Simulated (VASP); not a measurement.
# SnF₄: screened Coulomb integrals of an active space by constrained RPA

SnF₄, molecule in box, 5 atoms in the cell. PBE, constrained RPA for the effective Coulomb interaction; PAW potentials F_GW, Sn_d_GW (PBE set).

Target states: HOMO-2 to LUMO+1; Empty bands asked for: 150; Cutoff of the response function (eV): 100.

## Input

INCAR.step1:
```
ENCUT = 420
PREC = Accurate
ISMEAR = -1
SIGMA = 0.02
LASPH = True
EDIFF = 1E-7
GGA = PE
ALGO = Normal
NELM = 150
LWAVE = True
LCHARG = False
```

INCAR.step2, as INCAR.step1 but for:
```
- ALGO = Normal
- NELM = 150
+ ALGO = Exact
+ NELM = 1
+ NBANDS = 171
+ LOPTICS = True
```

INCAR.step3:
```
SYSTEM = SnF4
ALGO = CRPA
ENCUT = 420
ENCUTGW = 100
GGA = PE
ISMEAR = -1
LASPH = .True.
LCHARG = .False.
LOCALIZED_BASIS = BLOCH
LWAVE = .False.
NBANDS = 172
NCRPA_BANDS = 19 20 21 22 23
NTARGET_STATES = 19 20 21 22 23
PREC = Accurate
PRECFOCK = Fast
SIGMA = 0.02
```

KPOINTS:
```
k-points
0
Gamma
  1 1 1
```

POSCAR:
```
SnF4
1.0
    8.4600000000      0.0000000000      0.0000000000
    0.0000000000      8.1000000000      0.0000000000
    0.0000000000      0.0000000000      8.4800000000
F Sn
4 1
Direct
    0.4925236400      0.3877160400      0.6755601400
    0.3251832100      0.6607284000      0.4894044800
    0.4206678500      0.3392716000      0.3244398600
    0.6748167900      0.5861851900      0.4274587300
    0.4782919600      0.4934814800      0.4792158000
```

Commands (each step's output is kept before the next begins):
```
cat potpaw_PBE.64/F_GW/POTCAR potpaw_PBE.64/Sn_d_GW/POTCAR > POTCAR
cp INCAR.step1 INCAR
mpirun -np 4 vasp_std > vasp.out
cp INCAR.step2 INCAR
mpirun -np 4 vasp_std > vasp.out
cp INCAR.step3 INCAR
mpirun -np 4 vasp_std > vasp.out
```

## Result

- Screened Coulomb integral, mean over all pairs of target states (eV): 6.25
- Bare Coulomb integral, mean over all pairs (eV): 7.61

Target levels:

| State | Energy (eV) | Occupation |
|---|---|---|
| 1 | -9.31 | 1.00 |
| 2 | -9.31 | 1.00 |
| 3 | -9.31 | 1.00 |
| 4 | -3.69 | 0.00 |
| 5 | 0.45 | 0.00 |

Screened density-density integrals (eV):

| State | 1 | 2 | 3 | 4 | 5 |
|---|---|---|---|---|---|
| 1 | 8.07 | 7.32 | 6.96 | 6.85 | 4.50 |
| 2 | 7.32 | 7.82 | 7.35 | 6.87 | 4.50 |
| 3 | 6.96 | 7.35 | 8.31 | 6.87 | 4.50 |
| 4 | 6.85 | 6.87 | 6.87 | 7.19 | 4.54 |
| 5 | 4.50 | 4.50 | 4.50 | 4.54 | 4.44 |

Screened exchange integrals (eV):

| State | 1 | 2 | 3 | 4 | 5 |
|---|---|---|---|---|---|
| 1 | 8.07 | 0.80 | 0.32 | 0.13 | 0.02 |
| 2 | 0.80 | 7.82 | 0.62 | 0.13 | 0.02 |
| 3 | 0.32 | 0.62 | 8.31 | 0.13 | 0.02 |
| 4 | 0.13 | 0.13 | 0.13 | 7.19 | 0.24 |
| 5 | 0.02 | 0.02 | 0.02 | 0.24 | 4.44 |

Bare density-density integrals (eV):

| State | 1 | 2 | 3 | 4 | 5 |
|---|---|---|---|---|---|
| 1 | 10.64 | 9.37 | 8.64 | 8.19 | 5.05 |
| 2 | 9.37 | 10.07 | 9.54 | 8.21 | 5.05 |
| 3 | 8.64 | 9.54 | 11.18 | 8.21 | 5.05 |
| 4 | 8.19 | 8.21 | 8.21 | 8.59 | 5.07 |
| 5 | 5.05 | 5.05 | 5.05 | 5.07 | 4.92 |

Limits: the cutoff lies under the usual one of these potentials, so the numbers hold a basis-set error; states of equal energy are mixed arbitrarily, so only means over all pairs are fixed, not single integrals; state 5 reaches far out, so the box's size bears on the integrals with it; the molecule sits in a small periodic box, and no larger one was tried.

VASP 6.6.1 took 1666 s on 4 cores (Intel Xeon 6975P-C (Granite Rapids)), a shared host.
